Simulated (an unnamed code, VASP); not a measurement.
## SiAgRu3: VASP beside the unnamed code

```
Si Ag Ru
1.0
     4.11188    0.00000    0.00000
     0.00000    4.11188    0.00000
     0.00000    0.00000    4.11188
Si Ag Ru
1 1 3
Direct
  0.50000 0.50000 0.50000
  0.00000 0.00000 0.00000
  0.00000 0.50000 0.50000
  0.50000 0.00000 0.50000
  0.50000 0.50000 0.00000
```

Alike in both runs: task relaxation of cell and atoms; functional PBE; k mesh 4 × 4 × 4; occupations gaussian, width 0.1 eV; no spin polarisation.

|  | VASP | unnamed code |
| --- | --- | --- |
| version | VASP 6.6.1 | unnamed code |
| potentials or method | VASP PAW PBE potentials, release 64 (Si, Ag, Ru_pv) | scalar-relativistic, plane waves, PAW |
| plane-wave cutoff (eV) | 600 | 420 |
| valence electrons in the cell | 57 | 71 |

|  | VASP | unnamed code | unnamed code less VASP |
| --- | --- | --- | --- |
| gap on the k mesh at the Fermi level, each at its own relaxed structure (eV) | none | none | - |
| relaxed volume (Å³/atom) | 17.05 | 17.02 | -0.023 |
| relaxed cell length with the largest relative difference (Å) | 4.401 | 4.399 | -0.0020 |
| energy change over the relaxation (meV/atom) | -378 | -376 | +1.6 |

A gap of «none» marks a metal or a gap that the smearing closes. The two sets of potentials don't hold the same shells in valence.

Caveats: the k mesh is coarse (spacing up to 0.38 Å⁻¹), so the values aren't converged; the volume moved by over 15 % (VASP).

Time and hardware:

- unnamed code: 12 s of wall time on 1 thread of an Arm Neoverse V1, started by `dft run input.yaml --threads 1 --pin off --max-ram 2560MiB --backend cpu --events-out ev --progress --plain --runs-dir out`.

Each run was timed once on a shared host, so it is rough. The unnamed code's time covers its whole relaxation, of 5 steps. The unnamed code was a development build.
